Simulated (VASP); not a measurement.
Calculation: PBE GGA, VASP's PBE PAW potentials (set 64) (plane waves; VASP 6.6.1).

VASP ran on this input.

### POSCAR
```
RbCdF3
1.0
  4.4972852362   0.0000000000   0.0000000000
  0.0000000000   4.4972852362   0.0000000000
  0.0000000000   0.0000000000   4.4972852362
Rb Cd F
1 1 3
Cart
  0.0000000000   0.0000000000   0.0000000000
  2.2486426181   2.2486426181   2.2486426181
  0.0000000000   2.2486426181   2.2486426181
  2.2486426181   0.0000000000   2.2486426181
  2.2486426181   2.2486426181   0.0000000000
```

**KPOINTS**
```
Regular mesh
0
G
 5 5 5
```

### INCAR
```
# general
SYSTEM   =  RbCdF3
PREC     =  Accurate
ENCUT    =  500
LREAL    =  .False.
LASPH    =  .True.

# electronic loop
EDIFF    =  1E-6
NELM     =  100
ALGO     =  Normal
LMAXMIX  =  4

# smearing
ISMEAR   =  0
SIGMA    =  0.05

# functional
GGA      =  PE

# output
LWAVE    =  .False.
LCHARG   =  .True.
```

POTCAR, in this order: Rb_sv Cd F (PBE.64 set). Program: vasp_std.

The run wrote:

File OSZICAR:
```
       N       E                     dE             d eps       ncg     rms          rms(c)
DAV:   1     0.329165326873E+03    0.32917E+03   -0.23062E+04   500   0.157E+03
DAV:   2    -0.384925313755E+01   -0.33301E+03   -0.32849E+03   598   0.375E+02
DAV:   3    -0.218015914324E+02   -0.17952E+02   -0.17914E+02   586   0.967E+01
DAV:   4    -0.221540925107E+02   -0.35250E+00   -0.35229E+00   760   0.111E+01
DAV:   5    -0.221580384913E+02   -0.39460E-02   -0.39459E-02   623   0.885E-01    0.124E+01
DAV:   6    -0.193149201354E+02    0.28431E+01   -0.12117E+01   688   0.429E+01    0.870E+00
DAV:   7    -0.193474499371E+02   -0.32530E-01   -0.12234E+00   511   0.908E+00    0.543E+00
DAV:   8    -0.193319316853E+02    0.15518E-01   -0.34651E-01   521   0.462E+00    0.102E+00
DAV:   9    -0.193123487752E+02    0.19583E-01   -0.99827E-02   525   0.246E+00    0.155E-01
DAV:  10    -0.193133487936E+02   -0.10000E-02   -0.57880E-03   612   0.701E-01    0.158E-01
DAV:  11    -0.193134996909E+02   -0.15090E-03   -0.23503E-04   712   0.132E-01    0.775E-02
DAV:  12    -0.193136127114E+02   -0.11302E-03   -0.28409E-04   509   0.138E-01    0.283E-02
DAV:  13    -0.193136144042E+02   -0.16929E-05   -0.78113E-06   610   0.251E-02    0.832E-03
DAV:  14    -0.193136144871E+02   -0.82887E-07   -0.82976E-07   366   0.665E-03
   1 F= -.19313614E+02 E0= -.19313614E+02  d E =-.524387E-18
```

File OUTCAR:
```
------------------------ aborting loop because EDIFF is reached ----------------------------------------
  FORCE on cell =-STRESS in cart. coord.  units (eV):
  Direction    XX          YY          ZZ          XY          YZ          ZX
  --------------------------------------------------------------------------------------
  Total        0.0312881      0.0312881      0.0312881     -0.0000000      0.0000000     -0.0000000
  in kB        0.5511111      0.5511111      0.5511111     -0.0000000      0.0000000     -0.0000000
  external PRESSURE =       0.5511111 kB  Pullay stress =       0.0000000 kB
  volume of cell :       90.96
      direct lattice vectors                 reciprocal lattice vectors
     4.497285236  0.000000000  0.000000000     0.222356366  0.000000000  0.000000000
     0.000000000  4.497285236  0.000000000     0.000000000  0.222356366  0.000000000
     0.000000000  0.000000000  4.497285236     0.000000000  0.000000000  0.222356366
  FREE ENERGIE OF THE ION-ELECTRON SYSTEM (eV)
  ---------------------------------------------------
  free  energy   TOTEN  =       -19.3136144871 eV

  energy  without entropy=      -19.3136144871  energy(sigma->0) =      -19.31361449
```
(Selected blocks of OUTCAR.)

The structure comes from a computed database's RbCdF3 entry (Pm-3m); how it stands against other phases isn't given here. It was relaxed first.
